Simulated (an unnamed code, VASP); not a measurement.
# H3C10 (zigzag C ribbon N=5 H/H2 edges) in two plane-wave programs, part 2 of 2

Aim: how closely do two programs agree when they are given the same cell, functional and k mesh? Of the first pair: The structure shown is the start of the unnamed-code relaxation below; VASP solves that cell, so the two are compared at the walk's first step.

VASP 6.6.1 and the unnamed code.

So far: Starting point; the unnamed code: relaxation, PBE.

### 3. VASP: single point, PBE, start cell, pair 1

Level of this step: PBE, spin-polarised from a ferrimagnetic start; plane waves and PAW (H, C) (VASP).

The same cell, functional, mesh and smearing now go to VASP, with its own data sets.

Lines of VASP's logs that name or quote its potential files are left out.

The input, INCAR:

```
SYSTEM = H3C10
PREC = Accurate
ENCUT = 520
EDIFF = 1E-06
NELM = 200
ISMEAR = -1
SIGMA = 0.05
LREAL = .FALSE.
ALGO = Normal
GGA = PE
NBANDS = 42
ISPIN = 2
MAGMOM = -0 0.02 0.02 0.06 -0.02 0.06 -0.03 0.13 -0.03 0.06 -0.03 0.08 -0.01
LORBIT = 11
LWAVE = .FALSE.
LCHARG = .FALSE.
ISIF = 2
LASPH = .TRUE.
GGA_COMPAT = .FALSE.
KPAR = 4
```

The input, POSCAR:

```
H3C10
1.0
   17.9600000000      0.0000000000      0.0000000000
    0.0000000000      8.7600000000      0.0000000000
    0.0000000000      0.0000000000      2.4595120000
H C
3 10
Direct
    0.1948775056      0.5000000000      0.0000000000
    0.8051224944      0.6004566210      0.5000000000
    0.8051224944      0.3995433790      0.5000000000
    0.2544543430      0.5000000000      0.0000000000
    0.4125835189      0.5000000000      0.0000000000
    0.4916481069      0.5000000000      0.0000000000
    0.6497772829      0.5000000000      0.0000000000
    0.7288418708      0.5000000000      0.0000000000
    0.2939866370      0.5000000000      0.5000000000
    0.3730512249      0.5000000000      0.5000000000
    0.5311804009      0.5000000000      0.5000000000
    0.6102449889      0.5000000000      0.5000000000
    0.7683741648      0.5000000000      0.5000000000
```

The input, KPOINTS:

```
Automatic mesh
0
Gamma
1 1 33
0 0 0
```

Potentials, in the order of the species: H and C (PBE family, release 64).

Started as:

```sh
$ mpirun -np 4 vasp_std
```

Numbers of over 12 decimals in the logs are rounded to 6 here.

Log:

```text
[banner, memory and clock lines left out]
running    4 mpi-ranks, on    1 nodes
 distrk:  each k-point on    1 cores,    4 groups
 distr:  one band on    1 cores,    1 groups

 POSCAR found type information on POSCAR H C
 POSCAR found :  2 types and      13 ions
 LDA part: xc-table for (Slater+PW92), standard interpolation
 POSCAR, INCAR and KPOINTS ok, starting setup
 FFT: planning ... GRIDC
 FFT: planning ... GRID_SOFT
 FFT: planning ... GRID
 WAVECAR not read
 entering main loop
       N       E                     dE             d eps       ncg     rms          rms(c)
DAV:   1     0.304836591325E+03    0.30484E+03   -0.15899E+04  2872   0.773E+02
DAV:   2    -0.632894386924E+02   -0.36813E+03   -0.34247E+03  4086   0.196E+02
DAV:   3    -0.108870176826E+03   -0.45581E+02   -0.45086E+02  3724   0.719E+01
DAV:   4    -0.110049281953E+03   -0.11791E+01   -0.11756E+01  3944   0.145E+01
DAV:   5    -0.110079725681E+03   -0.30444E-01   -0.30415E-01  4208   0.214E+00    0.156E+01
DAV:   6    -0.103897372695E+03    0.61824E+01   -0.71272E+00  3744   0.104E+01    0.944E+00
DAV:   7    -0.102319860768E+03    0.15775E+01   -0.71337E+00  3932   0.124E+01    0.551E+00
DAV:   8    -0.101451157795E+03    0.86870E+00   -0.31864E+00  3760   0.720E+00    0.286E+00
DAV:   9    -0.101538432377E+03   -0.87275E-01   -0.12458E+00  4118   0.655E+00    0.264E+00
DAV:  10    -0.101307008208E+03    0.23142E+00   -0.50645E-01  3536   0.346E+00    0.127E+00
DAV:  11    -0.101318718039E+03   -0.11710E-01   -0.66045E-02  3574   0.105E+00    0.110E+00
DAV:  12    -0.101324320842E+03   -0.56028E-02   -0.98838E-03  3066   0.388E-01    0.109E+00
DAV:  13    -0.101332517222E+03   -0.81964E-02   -0.53458E-03  3472   0.249E-01    0.103E+00
DAV:  14    -0.101174858272E+03    0.15766E+00   -0.33386E-01  3190   0.178E+00    0.929E-01
[...]
DAV:  28    -0.101381783116E+03   -0.61005E-04   -0.25334E-05  3276   0.279E-02    0.520E-03
DAV:  29    -0.101381814909E+03   -0.31793E-04   -0.54252E-06  3382   0.935E-03    0.390E-03
DAV:  30    -0.101381834154E+03   -0.19246E-04   -0.11903E-06  2774   0.631E-03    0.272E-03
DAV:  31    -0.101381852484E+03   -0.18330E-04   -0.20806E-06  2694   0.734E-03    0.129E-03
DAV:  32    -0.101381861265E+03   -0.87806E-05   -0.77542E-07  2644   0.409E-03    0.803E-04
DAV:  33    -0.101381863186E+03   -0.19215E-05   -0.14908E-07  2808   0.206E-03    0.458E-04
DAV:  34    -0.101381864651E+03   -0.14651E-05   -0.83238E-08  2568   0.123E-03    0.246E-04
DAV:  35    -0.101381864996E+03   -0.34515E-06   -0.22539E-08  2662   0.578E-04
   1 F= -.10138186E+03 E0= -.10138122E+03  d E =-.128087E-02  mag=     0.9960
```

From OUTCAR (step 3):

```text
ion  position               nearest neighbor table
   1  0.195  0.500  0.000-   4 1.07
   2  0.805  0.600  0.500-  13 1.10
   3  0.805  0.400  0.500-  13 1.10
   4  0.254  0.500  0.000-   1 1.07   9 1.42   9 1.42
   5  0.413  0.500  0.000-  10 1.42  10 1.42   6 1.42
   6  0.492  0.500  0.000-  11 1.42  11 1.42   5 1.42
   7  0.650  0.500  0.000-  12 1.42  12 1.42   8 1.42
   8  0.729  0.500  0.000-  13 1.42  13 1.42   7 1.42
   9  0.294  0.500  0.500-   4 1.42   4 1.42  10 1.42
  10  0.373  0.500  0.500-   5 1.42   5 1.42   9 1.42
  11  0.531  0.500  0.500-   6 1.42   6 1.42  12 1.42
  12  0.610  0.500  0.500-   7 1.42   7 1.42  11 1.42
  13  0.768  0.500  0.500-   2 1.10   3 1.10   8 1.42   8 1.42

  LATTYP: Found a simple orthorhombic cell.
 ALAT       =     2.4595120000
 B/A-ratio  =     3.5616821548
 C/A-ratio  =     7.3022615869

 Subroutine GETGRP returns: Found  4 space group operations
 (whereof  4 operations were pure point group operations)

The static configuration has the point symmetry C_2v.

 Found     17 irreducible k-points:

   k-points           NKPTS =     17   k-points in BZ     NKDIM =     17   number of bands    NBANDS=     42

   dimension x,y,z NGX =   140 NGY =   70 NGZ =   18
   dimension x,y,z NGXF=   280 NGYF=  140 NGZF=   36

   ENCUT  =  520.0 eV  38.22 Ry    6.18 a.u.  33.39 16.29  4.57*2*pi/ulx,y,z

   NELECT =      43.0000    total number of electrons

 k-points in reciprocal lattice and weights: Automatic mesh
   0.00000000  0.00000000  0.00000000       0.030
   0.00000000  0.00000000  0.03030303       0.061
   0.00000000  0.00000000  0.06060606       0.061
   0.00000000  0.00000000  0.09090909       0.061
   0.00000000  0.00000000  0.12121212       0.061
   0.00000000  0.00000000  0.15151515       0.061
   0.00000000  0.00000000  0.18181818       0.061
   0.00000000  0.00000000  0.21212121       0.061
   0.00000000  0.00000000  0.24242424       0.061
[...]
0.00000000  0.00000000  0.45454545       0.061
   0.00000000  0.00000000  0.48484848       0.061

 average (electrostatic) potential at core
       1 -40.3344       2 -40.5114       3 -40.5114       4 -56.6907       5 -56.9607
       6 -56.9442       7 -57.0198       8 -57.0575       9 -56.9446      10 -56.9191
      11 -56.9795      12 -56.9630      13 -57.1145

 E-fermi :  -1.5134

 spin component 1
 k-point     1 :       0.0000    0.0000    0.0000
  band No.  band energies     occupation
    ...
     18      -5.6771      1.00000
     19      -5.0387      1.00000
     20      -5.0121      1.00000
     21      -4.8937      1.00000
     22      -1.9095      0.99964
     23       0.5590      0.00000
     24       1.1449      0.00000
     25       1.3132      0.00000
     26       1.5486      0.00000
     27       2.3589      0.00000
    ...

 k-point     2 :       0.0000    0.0000    0.0303
  band No.  band energies     occupation
    ...
     18      -5.7453      1.00000
     19      -5.0402      1.00000
     20      -5.0205      1.00000
     21      -4.9554      1.00000
     22      -1.9033      0.99959
     23       0.5787      0.00000
     24       1.1451      0.00000
     25       1.3343      0.00000
     26       1.5702      0.00000
     27       2.3722      0.00000
    ...

 k-point     3 :       0.0000    0.0000    0.0606
  band No.  band energies     occupation
    ...
     18      -5.9325      1.00000
     19      -5.1737      1.00000
     20      -5.0846      1.00000
     21      -4.9660      1.00000
     22      -1.8854      0.99941
     23       0.6379      0.00000
     24       1.1443      0.00000
     25       1.3974      0.00000
     26       1.6351      0.00000
     27       2.4118      0.00000
    ...

 k-point     4 :       0.0000    0.0000    0.0909
  band No.  band energies     occupation
    ...
     18      -6.1667      1.00000
     19      -5.4553      1.00000
     20      -5.2156      1.00000
     21      -4.8758      1.00000
     22      -1.8582      0.99899
     23       0.7360      0.00000
     24       1.1371      0.00000
     25       1.5023      0.00000
     26       1.7431      0.00000
     27       2.4762      0.00000
    ...

 k-point     5 :       0.0000    0.0000    0.1212
  band No.  band energies     occupation
    ...
     18      -6.3665      1.00000
     19      -5.7914      1.00000
     20      -5.3910      1.00000
     21      -4.7509      1.00000
     22      -1.8257      0.99807
     23       0.8730      0.00000
     24       1.1153      0.00000
     25       1.6484      0.00000
     26       1.8940      0.00000
     27       2.5622      0.00000
    ...

 k-point     6 :       0.0000    0.0000    0.1515
  band No.  band energies     occupation
    ...
     18      -6.2306      1.00000
     19      -6.0831      1.00000
     20      -5.6151      1.00000
     21      -4.5929      1.00000
     22      -1.7936      0.99633
     23       1.0483      0.00000
     24       1.0680      0.00000
     25       1.8351      0.00000
     26       2.0877      0.00000
     27       2.6620      0.00000
    ...

  Total        4.6866344      0.3572800      7.5174890      0.0000000      0.0000000      0.0000000
  in kB       19.4049386      1.4793124     31.1260491      0.0000000      0.0000000      0.0000000
  external PRESSURE =      17.3367667 kB  Pullay stress =       0.0000000 kB

  energy-cutoff  :      520.00
  volume of cell :      386.95
      direct lattice vectors                 reciprocal lattice vectors
    17.960000000  0.000000000  0.000000000     0.055679287  0.000000000  0.000000000
     0.000000000  8.760000000  0.000000000     0.000000000  0.114155251  0.000000000
     0.000000000  0.000000000  2.459512000     0.000000000  0.000000000  0.406584721

 POSITION                                       TOTAL-FORCE (eV/Angst)
 -----------------------------------------------------------------------------------
      3.50000      4.38000      0.00000        -0.726948      0.000000     -0.000000
     14.46000      5.26000      1.22976         0.809904      0.240693      0.000000
     14.46000      3.50000      1.22976         0.809904     -0.240693     -0.000000
      4.57000      4.38000      0.00000         1.551074      0.000000     -0.000000
      7.41000      4.38000      0.00000        -0.044599      0.000000     -0.000000
      8.83000      4.38000      0.00000        -0.132864      0.000000     -0.000000
     11.67000      4.38000      0.00000         1.547871      0.000000     -0.000000
     13.09000      4.38000      0.00000        -4.425612      0.000000     -0.000000
      5.28000      4.38000      1.22976        -1.444237      0.000000     -0.000000
      6.70000      4.38000      1.22976         0.424961      0.000000     -0.000000
      9.54000      4.38000      1.22976         0.405111      0.000000     -0.000000
     10.96000      4.38000      1.22976        -0.780027      0.000000     -0.000000
     13.80000      4.38000      1.22976         2.005464      0.000000     -0.000000
 -----------------------------------------------------------------------------------
    total drift:                                0.000080      0.000000      0.000002

  FREE ENERGIE OF THE ION-ELECTRON SYSTEM (eV)
  ---------------------------------------------------
  free  energy   TOTEN  =      -101.3818649964 eV

  energy  without entropy=     -101.3805841254  energy(sigma->0) =     -101.38122456

 total charge
# of ion       s       p       d       tot
------------------------------------------
    1        0.662   0.051   0.000   0.713
    2        0.639   0.044   0.000   0.683
    3        0.639   0.044   0.000   0.683
    4        0.866   1.760   0.000   2.625
    5        0.865   1.792   0.000   2.657
    6        0.864   1.797   0.000   2.661
    7        0.865   1.791   0.000   2.656
    8        0.868   1.804   0.000   2.672
    9        0.864   1.781   0.000   2.646
   10        0.864   1.797   0.000   2.662
   11        0.865   1.793   0.000   2.657
   12        0.864   1.799   0.000   2.663
   13        0.858   1.887   0.000   2.745
--------------------------------------------------
tot         10.583  18.139   0.000  28.722

 magnetization (x)
# of ion       s       p       d       tot
------------------------------------------
    1       -0.005   0.003   0.000  -0.002
    2        0.036  -0.001   0.000   0.035
    3        0.036  -0.001   0.000   0.035
    4        0.009   0.157   0.000   0.167
    5       -0.003  -0.032   0.000  -0.035
    6        0.005   0.069   0.000   0.073
    7       -0.006  -0.051   0.000  -0.057
    8        0.012   0.207   0.000   0.219
    9       -0.005  -0.041   0.000  -0.046
   10        0.005   0.072   0.000   0.077
   11       -0.004  -0.037   0.000  -0.041
   12        0.007   0.106   0.000   0.113
   13       -0.006  -0.021   0.000  -0.027
--------------------------------------------------
tot          0.081   0.431   0.000   0.512

[... 6 further parts left out ...]
```

### 4. Differences

Known differences besides the potentials themselves: VASP starts from the moments at which the unnamed code ended; the cutoff is 420 eV in the unnamed code and 520 eV in VASP. Total energies have different zeros and are not compared.

Forces on 7 of the 13 atoms, those with the largest forces and the largest differences (eV/Å; atoms numbered as in POSCAR):

| atom | unnamed code x, y, z | VASP x, y, z |
| --- | --- | --- |
| H2 | 0.795, 0.222, 0.000 | 0.810, 0.241, 0.000 |
| H3 | 0.795, -0.222, 0.000 | 0.810, -0.241, 0.000 |
| C4 | 1.582, 0.000, 0.000 | 1.551, 0.000, 0.000 |
| C7 | 1.551, 0.000, 0.000 | 1.548, 0.000, 0.000 |
| C8 | -4.427, 0.000, 0.000 | -4.426, 0.000, 0.000 |
| C9 | -1.447, 0.000, 0.000 | -1.444, 0.000, 0.000 |
| C13 | 1.992, 0.000, 0.000 | 2.005, 0.000, 0.000 |

The forces differ by 8.1 meV/Å r.m.s., which is 0.9 % of the r.m.s. force of 0.926 eV/Å (both taken over all components). Moments aren't recorded for both runs of this pair, so they may hold unlike magnetic states.

### 5. The unnamed code: relaxation, PBE

This run makes the geometry at which the two programs are then compared. The cell compared in this pair holds 390.83 Å³, against 386.95 Å³ for the pair before.

The structure compared here is the end of the unnamed-code relaxation.

This is the run of step 2 again, met here at its other cell.

### 6. VASP: single point, PBE, cell relaxed in part, pair 2

The same cell, functional, mesh and smearing now go to VASP, with its own data sets.

Edit INCAR of step 3 so:

```diff
@@ -2,3 +2,3 @@
 PREC = Accurate
-ENCUT = 520
+ENCUT = 600
 EDIFF = 1E-06
```

The input, POSCAR:

```
H3C10
1.0
   17.9600000000      0.0000000000      0.0000000000
    0.0000000000      8.7600000000      0.0000000000
    0.0000000000      0.0000000000      2.4841459918
H C
3 10
Direct
    0.1931690071      0.5000000000      0.0000000000
    0.8099025910      0.5991290901      0.5000000000
    0.8099025910      0.4008709099      0.5000000000
    0.2539935617      0.5000000000      0.0000000000
    0.4113544518      0.5000000000      0.0000000000
    0.4906129639      0.5000000000      0.0000000000
    0.6495700810      0.5000000000      0.0000000000
    0.7266448223      0.5000000000      0.0000000000
    0.2918066656      0.5000000000      0.5000000000
    0.3719724862      0.5000000000      0.5000000000
    0.5304109733      0.5000000000      0.5000000000
    0.6090193855      0.5000000000      0.5000000000
    0.7709054538      0.5000000000      0.5000000000
```

KPOINTS is that of step 3.

Started as:

```sh
$ mpirun -np 4 vasp_std
```

Log:

```text
[... set-up lines as in an earlier step ...]
 entering main loop
       N       E                     dE             d eps       ncg     rms          rms(c)
DAV:   1     0.323788031982E+03    0.32379E+03   -0.16884E+04  2856   0.863E+02
DAV:   2    -0.589388385083E+02   -0.38273E+03   -0.35214E+03  4112   0.199E+02
DAV:   3    -0.108393879448E+03   -0.49455E+02   -0.48987E+02  3756   0.747E+01
DAV:   4    -0.109725312235E+03   -0.13314E+01   -0.13275E+01  3912   0.153E+01
[...]
DAV:  31    -0.101678757835E+03   -0.65085E-05   -0.31316E-07  2840   0.318E-03    0.190E-03
DAV:  32    -0.101678765136E+03   -0.73014E-05   -0.74325E-07  2662   0.304E-03    0.144E-03
DAV:  33    -0.101678765456E+03   -0.31937E-06   -0.12924E-07  2790   0.193E-03
   1 F= -.10167877E+03 E0= -.10167811E+03  d E =-.131386E-02  mag=     0.9960
```

OUTCAR, selected parts (step 6):

```text
  Total        0.0774707     -0.1486125      0.1255909      0.0000000      0.0000000      0.0000000
  in kB        0.3175852     -0.6092258      0.5148507      0.0000000      0.0000000      0.0000000
  external PRESSURE =       0.0744034 kB  Pullay stress =       0.0000000 kB

 POSITION                                       TOTAL-FORCE (eV/Angst)
 -----------------------------------------------------------------------------------
      3.46932      4.38000      0.00000        -0.013395     -0.000000      0.000000
     14.54585      5.24837      1.24207         0.012829      0.014383      0.000000
     14.54585      3.51163      1.24207         0.012829     -0.014383      0.000000
      4.56172      4.38000      0.00000        -0.027035     -0.000000      0.000000
      7.38793      4.38000      0.00000        -0.001615     -0.000000      0.000000
      8.81141      4.38000      0.00000         0.002456     -0.000000      0.000000
     11.66628      4.38000      0.00000        -0.008380     -0.000000      0.000000
     13.05054      4.38000      0.00000         0.004991     -0.000000      0.000000
      5.24085      4.38000      1.24207         0.001797     -0.000000      0.000000
      6.68063      4.38000      1.24207        -0.000533     -0.000000      0.000000
      9.52618      4.38000      1.24207        -0.003876     -0.000000      0.000000
     10.93799      4.38000      1.24207         0.004832     -0.000000      0.000000
     13.84546      4.38000      1.24207         0.015098     -0.000000      0.000000
 -----------------------------------------------------------------------------------
    total drift:                               -0.000171      0.000000     -0.000001

  FREE ENERGIE OF THE ION-ELECTRON SYSTEM (eV)
  ---------------------------------------------------
  free  energy   TOTEN  =      -101.6787654559 eV

  energy  without entropy=     -101.6774516007  energy(sigma->0) =     -101.67810853

 magnetization (x)
# of ion       s       p       d       tot
------------------------------------------
    1       -0.005   0.003   0.000  -0.003
    2        0.032  -0.001   0.000   0.031
    3        0.032  -0.001   0.000   0.031
    4        0.010   0.157   0.000   0.167
    5       -0.004  -0.034   0.000  -0.038
    6        0.005   0.078   0.000   0.083
    7       -0.006  -0.049   0.000  -0.055
    8        0.012   0.193   0.000   0.205
    9       -0.005  -0.042   0.000  -0.047
   10        0.005   0.080   0.000   0.085
   11       -0.004  -0.039   0.000  -0.043
   12        0.007   0.115   0.000   0.123
   13       -0.005  -0.020   0.000  -0.026
--------------------------------------------------
tot          0.072   0.440   0.000   0.512

[... 1 part as in an earlier step ...]

[... 2 further parts left out ...]
[key lines of the parts left out:]
E-fermi :  -1.6360
```

### 7. Side by side

What differs besides the data sets and the points named for the pairs above, as far as they apply: the cutoff is 420 eV in the unnamed code and 600 eV in VASP; the unnamed code's pressure holds a Pulay correction, VASP's none; site moments are counted in spheres of each program's own size. Total energies have different zeros and are not compared.

The two programs side by side:

| quantity | unnamed code | VASP | difference |
| --- | --- | --- | --- |
| pressure (GPa) | 0.01 | 0.01 | 0.00 |
| total moment (μB) | 1.00 | 1.00 | 0.00 |
| moment on C8 (μB) | 0.13 | 0.20 | -0.07 |
| moment on C4 (μB) | 0.06 | 0.17 | -0.10 |
| moment on C12 (μB) | 0.08 | 0.12 | -0.04 |
| moment on C10 (μB) | 0.06 | 0.09 | -0.03 |
| moment on C6 (μB) | 0.06 | 0.08 | -0.03 |
| moment on C7 (μB) | -0.03 | -0.06 | +0.02 |

The largest component of a force difference here is 26 meV/Å.

### 8. Summary of results

```
r.m.s. force difference (single point, PBE, start cell, pair 1)              : 0.87 % of the r.m.s. force
difference in total moment (single point, PBE, cell relaxed in part, pair 2) : -6.7e-4 μB
r.m.s. force difference (single point, PBE, cell relaxed in part, pair 2)    : 7.1 meV/Å
```

The r.m.s. force difference is 7.1 meV/Å (single point, PBE, cell relaxed in part, pair 2), within the 12 meV/Å picked in this series as the mark of a large difference. Such differences can come from data sets, numerical settings and the points named under the comparisons, not from the functional's error against experiment.

[Lines on the potential files, build, host, timing and source positions are cut from VASP's logs without a mark.]

[Logs are printed without paths, hosts, clocks, repeated set-up lines and the standing remarks that a program may print on its own settings, such as how far it seeks lower states.]

[Hosts, paths, dates, database ids (printed as entryN), source tags and the programs' standing remarks are cut or masked in the printed files.]

[VASP runs that did not converge can be left out without a line of their own.]
